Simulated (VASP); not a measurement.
A convergence study with VASP on MoSi₂ (MoSi2 type): a few settings are varied, all else stays as given below, so the limit is that of these other settings. The cell's lengths are 1 % over those of the tabulated start and one atom is moved, so it is off equilibrium.

```xyz
3
Lattice="-1.6211 1.6211 3.9642 1.6211 -1.6211 3.9642 1.6211 1.6211 -3.9642" Properties=species:S:1:pos:R:3 pbc="T T T"
Si     0.0000     0.0000     5.2725
Si     0.0000     0.0000     2.6560
Mo     0.0606     0.0000     0.0000
```

All values below come from PBE GGA, VASP's PBE PAW potentials (set 64) (plane waves; VASP 6.6.1). The last row used: LREAL = Auto, 600 eV cut-off, 11×11×11 Γ-centred mesh, first-order Methfessel-Paxton smearing of 0.10 eV, potentials Si Mo_sv.

```csv
setting,E (eV/atom),pressure (GPa),largest force (eV/Å),plane waves
"ENCUT = 300, LREAL = .FALSE., PREC = Normal",?,-4.37,0.510,511
"ENCUT = 400, LREAL = .FALSE., PREC = Normal",-7.7433,-4.46,0.507,779
"ENCUT = 500, LREAL = .FALSE., PREC = Normal",-7.7442,-4.07,0.507,1079
"ENCUT = 600, LREAL = .FALSE., PREC = Normal",-7.7442,-4.11,0.506,1418
"ENCUT = 300, LREAL = .FALSE., PREC = Accurate",-7.7389,-4.37,0.510,511
"ENCUT = 400, LREAL = .FALSE., PREC = Accurate",-7.7433,-4.46,0.507,779
"ENCUT = 500, LREAL = .FALSE., PREC = Accurate",-7.7442,-4.07,0.507,1079
"ENCUT = 600, LREAL = .FALSE., PREC = Accurate",-7.7442,-4.11,0.506,1418
"ENCUT = 300, LREAL = Auto, PREC = Normal",?,?,0.510,511
"ENCUT = 400, LREAL = Auto, PREC = Normal",-7.7437,-4.48,0.507,779
"ENCUT = 500, LREAL = Auto, PREC = Normal",-7.7444,-4.05,0.506,1079
"ENCUT = 600, LREAL = Auto, PREC = Normal",-7.7444,-4.09,0.506,1418
"ENCUT = 300, LREAL = Auto, PREC = Accurate",-7.7391,-4.38,0.510,511
"ENCUT = 400, LREAL = Auto, PREC = Accurate",-7.7437,-4.45,0.507,779
"ENCUT = 500, LREAL = Auto, PREC = Accurate",-7.7446,-4.08,0.506,1079
"ENCUT = 600, LREAL = Auto, PREC = Accurate",-7.7445,-4.11,0.506,1418
```

Problem. Fill in the missing entries.

Solution. 
- ENCUT = 300, LREAL = Auto, PREC = Normal, E (eV/atom): -7.7399
- ENCUT = 300, LREAL = Auto, PREC = Normal, pressure (GPa): -4.39
- ENCUT = 300, LREAL = .FALSE., PREC = Normal, E (eV/atom): -7.7390

Left out are rungs that failed or repeat a setting and relaxations that didn't move; long series are thinned to 24 rows.

The compound is MoSi2 in the MoSi2 type structure. The cell was not relaxed at this level, it is distorted from the ideal structure.
